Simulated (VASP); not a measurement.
# SrScSe3 (Pm-3m) in VASP: notebook, part 2 of 2

VASP 6.6.1. Earlier steps stand in the parts before.

### Step 3. Single point, PBEsol

This run uses another cell than the first one, of 26.85 Å³/atom.

The input, INCAR:

```
PREC = Accurate
ENCUT = 500
EDIFF = 1E-6
ISMEAR = 0
SIGMA = 0.1
LREAL = False
LASPH = True
NELM = 120
ALGO = Normal
ISIF = 2
LWAVE = False
LCHARG = False
GGA = PS
NBANDS = 28
GGA_COMPAT = False
```

The input, KPOINTS:

```
Automatic mesh
0
Gamma
  5 5 5
```

The input, POSCAR:

```
SrScSe3
1.0
    5.1202040202      0.0000000000      0.0000000000
    0.0000000000      5.1202040202      0.0000000000
    0.0000000000      0.0000000000      5.1202040202
Sr Sc Se
1 1 3
Direct
    0.0000000000      0.0000000000      0.0000000000
    0.5000000000      0.5000000000      0.5000000000
    0.5000000000      0.5000000000      0.0000000000
    0.0000000000      0.5000000000      0.5000000000
    0.5000000000      0.0000000000      0.5000000000
```

Potentials or basis: VASP PAW PBE potentials, release 64 (Sr_sv, Sc_sv, Se).

Started as:

```
$ cat potpaw_PBE.64/Sr_sv/POTCAR potpaw_PBE.64/Sc_sv/POTCAR potpaw_PBE.64/Se/POTCAR > POTCAR
$ mpirun -np 1 vasp_std > vasp.out
```

OUTCAR:

```text
PREC = Accurate
   ENCUT = 500
   EDIFF = 1E-6
   ISMEAR = 0
   LREAL = False
   LASPH = True
   NELM = 120
   ISIF = 2
   GGA = PS

 ion  position               nearest neighbor table
   1  0.000  0.000  0.000-   3 3.62   4 3.62   5 3.62   4 3.62   5 3.62   3 3.62   4 3.62   4 3.62
                             3 3.62   5 3.62   5 3.62   3 3.62
   2  0.500  0.500  0.500-   3 2.56   4 2.56   5 2.56   3 2.56   5 2.56   4 2.56
   3  0.500  0.500  0.000-   2 2.56   2 2.56   1 3.62   1 3.62   1 3.62   1 3.62
   4  0.000  0.500  0.500-   2 2.56   2 2.56   1 3.62   1 3.62   1 3.62   1 3.62
   5  0.500  0.000  0.500-   2 2.56   2 2.56   1 3.62   1 3.62   1 3.62   1 3.62

  LATTYP: Found a simple cubic cell.
 ALAT       =     5.1202040202

  Lattice vectors:

 A1 = (   5.1202040202,   0.0000000000,   0.0000000000)
 A2 = (   0.0000000000,   5.1202040202,   0.0000000000)
 A3 = (   0.0000000000,   0.0000000000,   5.1202040202)

Analysis of symmetry for initial positions (statically):
=====================================================================
 Subroutine PRICEL returns:
 Original cell was already a primitive cell.

 Routine SETGRP: Setting up the symmetry group for a
 simple cubic supercell.

 Subroutine GETGRP returns: Found 48 space group operations
 (whereof 48 operations were pure point group operations)
 out of a pool of 48 trial point group operations.

The static configuration has the point symmetry O_h .

Analysis of symmetry for dynamics (positions and initial velocities):
=====================================================================
 Subroutine PRICEL returns:
 Original cell was already a primitive cell.

 Routine SETGRP: Setting up the symmetry group for a
 simple cubic supercell.

 Subroutine GETGRP returns: Found 48 space group operations
 (whereof 48 operations were pure point group operations)
 out of a pool of 48 trial point group operations.

The dynamic configuration has the point symmetry O_h .

 Subroutine INISYM returns: Found 48 space group operations
 (whereof 48 operations are pure point group operations),
 and found     1 'primitive' translations

----------------------------------------------------------------------------------------

                                     Primitive cell

  volume of cell :     134.2338

  direct lattice vectors                    reciprocal lattice vectors
     5.120204020  0.000000000  0.000000000     0.195304718  0.000000000  0.000000000
     0.000000000  5.120204020  0.000000000     0.000000000  0.195304718  0.000000000
     0.000000000  0.000000000  5.120204020     0.000000000  0.000000000  0.195304718

  length of vectors
     5.120204020  5.120204020  5.120204020     0.195304718  0.195304718  0.195304718

  position of ions in fractional coordinates (direct lattice)
     0.000000000  0.000000000  0.000000000
     0.500000000  0.500000000  0.500000000
     0.500000000  0.500000000  0.000000000
     0.000000000  0.500000000  0.500000000
     0.500000000  0.000000000  0.500000000

[... 30 lines left out ...]
 ===========================================

 Found     10 irreducible k-points:

 Following reciprocal coordinates:
            Coordinates               Weight
  0.000000  0.000000  0.000000      1.000000
  0.200000  0.000000  0.000000      6.000000
  0.400000  0.000000  0.000000      6.000000
  0.200000  0.200000  0.000000     12.000000
  0.400000  0.200000  0.000000     24.000000
  0.400000  0.400000  0.000000     12.000000
  0.200000  0.200000  0.200000      8.000000
  0.400000  0.200000  0.200000     24.000000
  0.400000  0.400000  0.200000     24.000000
  0.400000  0.400000  0.400000      8.000000
   k-points           NKPTS =     10   k-points in BZ     NKDIM =     10   number of bands    NBANDS=     28
   number of dos      NEDOS =    301   number of ions     NIONS =      5
   total plane-waves  NPLWV =  64000
   dimension x,y,z NGX =    40 NGY =   40 NGZ =   40
   dimension x,y,z NGXF=    80 NGYF=   80 NGZF=   80
   ions per type =               1   1   3
   NGX,Y,Z   is equivalent  to a cutoff of  12.99, 12.99, 12.99 a.u.
   NGXF,Y,Z  is equivalent  to a cutoff of  25.97, 25.97, 25.97 a.u.
 SYSTEM =  unknown system
   PREC   = accura    normal or accurate (medium, high low for compatibility)
   ISTART =      0    job   : 0-new  1-cont  2-samecut
   ICHARG =      2    charge: 1-file 2-atom 10-const
   ISPIN  =      1    spin polarized calculation?
   LNONCOLLINEAR =      F non collinear calculations
   LSORBIT =      F    spin-orbit coupling
   LASPH  =      T    aspherical Exc in radial PAW
   ENCUT  =  500.0 eV  36.75 Ry    6.06 a.u.   9.34  9.34  9.34*2*pi/ulx,y,z
   NELM   =    120;   NELMIN=  2; NELMDL= -5     # of ELM steps
   EDIFF  = 0.1E-05   stopping-criterion for ELM
   LREAL  =      F    real-space projection
   EDIFFG = 0.1E-04   stopping-criterion for IOM
   NSW    =      0    number of steps for IOM
   IBRION =     -1    ionic relax: 0-MD 1-quasi-New 2-CG
   NFREE  =      0    steps in history (QN), initial steepest desc. (CG)
   ISIF   =      2    stress and relaxation
   ISYM   =      2    0-nonsym 1-usesym 2-fastsym
   POTIM  = 0.5000    time-step for ionic-motion
   TEBEG  =    0.0;   TEEND  =   0.0 temperature during run
   PSTRESS=    0.0 pullay stress
   NELECT =      39.0000    total number of electrons
   NUPDOWN=      -1.0000    fix difference up-down
   EMIN   =  10.00;   EMAX   =-10.00  energy-range for DOS
   EFERMI =   0.00;   METHOD = LEGACY
   ISMEAR =     0;   SIGMA  =   0.10  broadening in eV -4-tet -1-fermi 0-gaus
   EFERMI_NEDOS =   21; number of points for ismear=-14 and -15
   IALGO  =     38    algorithm
   IMIX   =      4    mixing-type and parameters
     AMIX     =   0.40;   BMIX     =  1.00
     AMIX_MAG =   1.60;   BMIX_MAG =  1.00
  volume/ion in A,a.u.               =      26.85       181.17
  Fermi-wavevector in a.u.,A,eV,Ry     =   1.084282  2.048997 15.995940  1.175668
  Thomas-Fermi vector in A             =   2.220369
   LORBIT       =      0    0 simple, 1 ext, 2 COOP (PROOUT), +10 PAW based schemes
   GGA     = PS    functional components
   LHFCALC =     F    Hartree Fock is set to
   AEXX    =    0.0000 exact exchange contribution
   IVDW    =     0    specifies the selected vdW correction
   LEPSILON=     F    determine dielectric tensor
   LRPA    =     F    only Hartree local field effects (RPA)
 non-spin polarized calculation
 Gauss-broadening in eV      SIGMA  =   0.10
  energy-cutoff  :      500.00
  volume of cell :      134.23
 maximum number of plane-waves:      3430
 NGX is ok and might be reduce to    40
   NGX = 19   NGY = 19   NGZ = 19

 number of electron      39.0000003 magnetization

 Free energy of the ion-electron system (eV)
  ---------------------------------------------------
  ext. energy  EPLUGINS =         0.00000000
  ---------------------------------------------------
  free energy    TOTEN  =       -27.20295143 eV

  energy without entropy =      -27.19908867  energy(sigma->0) =      -27.20102005

 E-fermi :   2.7194     XC(G=0):  -9.3323

 val. band max:        2.5981534519   @ k =   0.2000   0.0000   0.0000
 cond. band min:       2.8276104296   @ k =   0.0000   0.0000   0.0000
 fundamental gap:      0.2294569777
 Fermi energy:         2.7193941277

 k-point     1 :       0.0000    0.0000    0.0000
  band No.  band energies     occupation
      1     -45.8606      2.00000
      2     -32.9447      2.00000
      3     -24.6528      2.00000
      4     -24.6528      2.00000
      5     -24.6528      2.00000
      6     -14.8857      2.00000
[... 299 lines left out ...]
     27       6.9296      0.00000
     28       7.6357      0.00000

------------------------ aborting loop because EDIFF is reached ----------------------------------------

  FORCE on cell =-STRESS in cart. coord.  units (eV):
  Direction    XX          YY          ZZ          XY          YZ          ZX
  --------------------------------------------------------------------------------------
  -------------------------------------------------------------------------------------
  Total        0.0519573      0.0519573      0.0519573     -0.0000000      0.0000000     -0.0000000
  in kB        0.6201479      0.6201479      0.6201479     -0.0000000      0.0000000     -0.0000000
  external PRESSURE =       0.6201479 kB  Pullay stress =       0.0000000 kB

 VOLUME and BASIS-vectors are now :
 -----------------------------------------------------------------------------
  energy-cutoff  :      500.00
  volume of cell :      134.23
      direct lattice vectors                 reciprocal lattice vectors
     5.120204020  0.000000000  0.000000000     0.195304718  0.000000000  0.000000000
     0.000000000  5.120204020  0.000000000     0.000000000  0.195304718  0.000000000
     0.000000000  0.000000000  5.120204020     0.000000000  0.000000000  0.195304718

 POSITION                                       TOTAL-FORCE (eV/Angst)
 -----------------------------------------------------------------------------------
      0.00000      0.00000      0.00000         0.000000      0.000000      0.000000
      2.56010      2.56010      2.56010         0.000000      0.000000      0.000000
      2.56010      2.56010      0.00000         0.000000      0.000000      0.000000
      0.00000      2.56010      2.56010         0.000000      0.000000      0.000000
      2.56010      0.00000      2.56010         0.000000      0.000000      0.000000
 -----------------------------------------------------------------------------------
    total drift:                                0.000000      0.000000     -0.000000

  FREE ENERGIE OF THE ION-ELECTRON SYSTEM (eV)
  ---------------------------------------------------
  free  energy   TOTEN  =       -27.2029514343 eV

  energy  without entropy=      -27.1990886692  energy(sigma->0) =      -27.20102005
```

OSZICAR:

```text
N       E                     dE             d eps       ncg     rms          rms(c)
DAV:   1     0.392696555685E+03    0.39270E+03   -0.16795E+04   560   0.122E+03
DAV:   2     0.169966298070E+02   -0.37570E+03   -0.36625E+03   576   0.359E+02
DAV:   3    -0.264457679722E+02   -0.43442E+02   -0.42006E+02   816   0.110E+02
DAV:   4    -0.289097222827E+02   -0.24640E+01   -0.24531E+01   932   0.274E+01
DAV:   5    -0.289822397413E+02   -0.72517E-01   -0.72445E-01   832   0.349E+00    0.134E+01
DAV:   6    -0.273591650839E+02    0.16231E+01   -0.45528E+00   840   0.178E+01    0.679E+00
DAV:   7    -0.272272603688E+02    0.13190E+00   -0.40236E-01   868   0.337E+00    0.329E+00
DAV:   8    -0.272026083195E+02    0.24652E-01   -0.13126E-01  1048   0.189E+00    0.422E-01
DAV:   9    -0.272029258033E+02   -0.31748E-03   -0.19905E-02   888   0.981E-01    0.310E-01
DAV:  10    -0.272030901471E+02   -0.16434E-03   -0.35342E-03   808   0.534E-01    0.101E-01
DAV:  11    -0.272029487551E+02    0.14139E-03   -0.89224E-04   824   0.286E-01    0.253E-02
DAV:  12    -0.272029549201E+02   -0.61650E-05   -0.87054E-05   876   0.870E-02    0.144E-02
DAV:  13    -0.272029517552E+02    0.31649E-05   -0.14629E-05   880   0.393E-02    0.527E-03
DAV:  14    -0.272029514343E+02    0.32087E-06   -0.60387E-07   620   0.667E-03
   1 F= -.27202951E+02 E0= -.27201020E+02  d E =-.386277E-02
```

stdout:

```text
POSCAR found type information on POSCAR SrScSe
 POSCAR found :  3 types and       5 ions
 scaLAPACK will be used
 -----------------------------------------------------------------------------
|                                                                             |
|                                                                             |
|     You enforced a specific xc type in the INCAR file but a different       |
|     I HOPE YOU KNOW WHAT YOU ARE DOING!                                     |
|                                                                             |
 -----------------------------------------------------------------------------

 LDA part: xc-table for (Slater+PW92), standard interpolation
 POSCAR, INCAR and KPOINTS ok, starting setup
 FFT: planning ... GRIDC
 FFT: planning ... GRID_SOFT
 FFT: planning ... GRID
 WAVECAR not read
 entering main loop
```

It took 44 s on 1 thread of Intel Xeon 8481C, shared host; peak memory 0.25 GiB.

Results:

* Free energy: -27.2030 eV
* Pressure: 0.1 GPa
* Band gap on the k mesh: zero (an odd number of electrons rules out a gap without spin polarisation)

Caveat: the PAW data sets were made with another functional, which shifts forces and pressure a little; an odd number of electrons without spin polarisation forces a metal; a magnetic or distorted state may lie lower.

### Step 4. Single point, PBEsol

This run uses another cell than the first one, of 26.44 Å³/atom.

The input, INCAR:

```
PREC = Accurate
ENCUT = 500
EDIFF = 1E-6
ISMEAR = 0
SIGMA = 0.1
LREAL = F
LASPH = T
NELM = 120
ALGO = Normal
ISIF = 2
LWAVE = F
LCHARG = F
GGA = PS
NBANDS = 28
GGA_COMPAT = F
```

KPOINTS is that of step 3.

Edit POSCAR of step 3 so:

```diff
@@ -2,5 +2,5 @@
 1.0
-    5.1202040202      0.0000000000      0.0000000000
-    0.0000000000      5.1202040202      0.0000000000
-    0.0000000000      0.0000000000      5.1202040202
+    5.0944739175      0.0000000000      0.0000000000
+    0.0000000000      5.0944739175      0.0000000000
+    0.0000000000      0.0000000000      5.0944739175
 Sr Sc Se
```

Potentials or basis: VASP PAW PBE potentials, release 64 (Sr_sv, Sc_sv, Se).

Started as:

```
$ cat potpaw_PBE.64/Sr_sv/POTCAR potpaw_PBE.64/Sc_sv/POTCAR potpaw_PBE.64/Se/POTCAR > POTCAR
$ mpirun -np 1 vasp_std > vasp.out
```

OUTCAR:

```text
PREC = Accurate
   ENCUT = 500
   EDIFF = 1E-6
   ISMEAR = 0
   LREAL = F
   LASPH = T
   NELM = 120
   ISIF = 2
   GGA = PS

 ion  position               nearest neighbor table
   1  0.000  0.000  0.000-   3 3.60   4 3.60   5 3.60   4 3.60   5 3.60   3 3.60   4 3.60   4 3.60
                             3 3.60   5 3.60   5 3.60   3 3.60
   2  0.500  0.500  0.500-   3 2.55   4 2.55   5 2.55   3 2.55   5 2.55   4 2.55
   3  0.500  0.500  0.000-   2 2.55   2 2.55   1 3.60   1 3.60   1 3.60   1 3.60
   4  0.000  0.500  0.500-   2 2.55   2 2.55   1 3.60   1 3.60   1 3.60   1 3.60
   5  0.500  0.000  0.500-   2 2.55   2 2.55   1 3.60   1 3.60   1 3.60   1 3.60

  LATTYP: Found a simple cubic cell.
 ALAT       =     5.0944739175

  Lattice vectors:

 A1 = (   5.0944739175,   0.0000000000,   0.0000000000)
 A2 = (   0.0000000000,   5.0944739175,   0.0000000000)
 A3 = (   0.0000000000,   0.0000000000,   5.0944739175)

Analysis of symmetry for initial positions (statically):
=====================================================================
 Subroutine PRICEL returns:
 Original cell was already a primitive cell.

 Routine SETGRP: Setting up the symmetry group for a
 simple cubic supercell.

 Subroutine GETGRP returns: Found 48 space group operations
 (whereof 48 operations were pure point group operations)
 out of a pool of 48 trial point group operations.

The static configuration has the point symmetry O_h .

Analysis of symmetry for dynamics (positions and initial velocities):
=====================================================================
 Subroutine PRICEL returns:
 Original cell was already a primitive cell.

 Routine SETGRP: Setting up the symmetry group for a
 simple cubic supercell.

 Subroutine GETGRP returns: Found 48 space group operations
 (whereof 48 operations were pure point group operations)
[... 111 lines left out ...]
   IMIX   =      4    mixing-type and parameters
     AMIX     =   0.40;   BMIX     =  1.00
     AMIX_MAG =   1.60;   BMIX_MAG =  1.00
  volume/ion in A,a.u.               =      26.44       178.45
  Fermi-wavevector in a.u.,A,eV,Ry     =   1.089759  2.059345 16.157926  1.187574
  Thomas-Fermi vector in A             =   2.225969
   LORBIT       =      0    0 simple, 1 ext, 2 COOP (PROOUT), +10 PAW based schemes
   GGA     = PS    functional components
   LHFCALC =     F    Hartree Fock is set to
   AEXX    =    0.0000 exact exchange contribution
   IVDW    =     0    specifies the selected vdW correction
   LEPSILON=     F    determine dielectric tensor
   LRPA    =     F    only Hartree local field effects (RPA)
 non-spin polarized calculation
 Gauss-broadening in eV      SIGMA  =   0.10
  energy-cutoff  :      500.00
  volume of cell :      132.22
 maximum number of plane-waves:      3407
 NGX is ok and might be reduce to    40
   NGX = 19   NGY = 19   NGZ = 19

 number of electron      39.0000004 magnetization

 Free energy of the ion-electron system (eV)
  ---------------------------------------------------
  ext. energy  EPLUGINS =         0.00000000
  ---------------------------------------------------
  free energy    TOTEN  =       -27.19648422 eV

  energy without entropy =      -27.19236623  energy(sigma->0) =      -27.19442523

 E-fermi :   2.8378     XC(G=0):  -9.3970

 val. band max:        2.7200284979   @ k =   0.2000   0.0000   0.0000
 cond. band min:       2.9572880369   @ k =   0.0000   0.0000   0.0000
 fundamental gap:      0.2372595390
 Fermi energy:         2.8377632234

 k-point     1 :       0.0000    0.0000    0.0000
  band No.  band energies     occupation
      1     -45.6921      2.00000
      2     -32.7958      2.00000
      3     -24.4944      2.00000
      4     -24.4944      2.00000
      5     -24.4944      2.00000
      6     -14.7410      2.00000
[... 299 lines left out ...]
     27       7.0738      0.00000
     28       7.7807      0.00000

------------------------ aborting loop because EDIFF is reached ----------------------------------------

  FORCE on cell =-STRESS in cart. coord.  units (eV):
  Direction    XX          YY          ZZ          XY          YZ          ZX
  --------------------------------------------------------------------------------------
  -------------------------------------------------------------------------------------
  Total        0.7671939      0.7671939      0.7671939      0.0000000      0.0000000     -0.0000000
  in kB        9.2964619      9.2964619      9.2964619      0.0000000      0.0000000     -0.0000000
  external PRESSURE =       9.2964619 kB  Pullay stress =       0.0000000 kB

 VOLUME and BASIS-vectors are now :
 -----------------------------------------------------------------------------
  energy-cutoff  :      500.00
  volume of cell :      132.22
      direct lattice vectors                 reciprocal lattice vectors
     5.094473918  0.000000000  0.000000000     0.196291122  0.000000000  0.000000000
     0.000000000  5.094473918  0.000000000     0.000000000  0.196291122  0.000000000
     0.000000000  0.000000000  5.094473918     0.000000000  0.000000000  0.196291122

 POSITION                                       TOTAL-FORCE (eV/Angst)
 -----------------------------------------------------------------------------------
      0.00000      0.00000      0.00000         0.000000      0.000000      0.000000
      2.54724      2.54724      2.54724         0.000000      0.000000      0.000000
      2.54724      2.54724      0.00000         0.000000      0.000000      0.000000
      0.00000      2.54724      2.54724         0.000000      0.000000      0.000000
      2.54724      0.00000      2.54724         0.000000      0.000000      0.000000
 -----------------------------------------------------------------------------------
    total drift:                                0.000000      0.000000     -0.000000

  FREE ENERGIE OF THE ION-ELECTRON SYSTEM (eV)
  ---------------------------------------------------
  free  energy   TOTEN  =       -27.1964842216 eV

  energy  without entropy=      -27.1923662286  energy(sigma->0) =      -27.19442523
```

Run time: 57 s. Hardware: 1 thread of Intel Xeon 8481C, shared host; peak memory 0.25 GiB.

What came out:

* Free energy: -27.1965 eV
* Pressure: 0.9 GPa
* Band gap on the k mesh: zero (an odd number of electrons rules out a gap without spin polarisation)

Caveat: the PAW data sets were made with another functional, which shifts forces and pressure a little; an odd number of electrons without spin polarisation forces a metal; a magnetic or distorted state may lie lower.

### Step 5. The runs side by side

```csv
cell,gap on the mesh (eV),pressure (GPa)
"a = 5.146 Å, 5 atoms",none,-0.7
"a = 5.120 Å, 5 atoms",none,0.1
"a = 5.094 Å, 5 atoms",none,0.9
```

Alike in all rows: task single point; level PBEsol; potentials or basis VASP PAW PBE potentials, release 64 (Sr_sv, Sc_sv, Se); no spin polarisation; k mesh 5 × 5 × 5; cutoff (eV) 500; smearing gaussian 0.1 eV.

Caveats: the PAW data sets were made with another functional, which shifts forces and pressure a little; an odd number of electrons without spin polarisation forces a metal; a magnetic or distorted state may lie lower.

Absolute energies hang on the potentials; compare differences alone.

The gap in the log of VASP goes by the Fermi energy; the results here count the filled bands.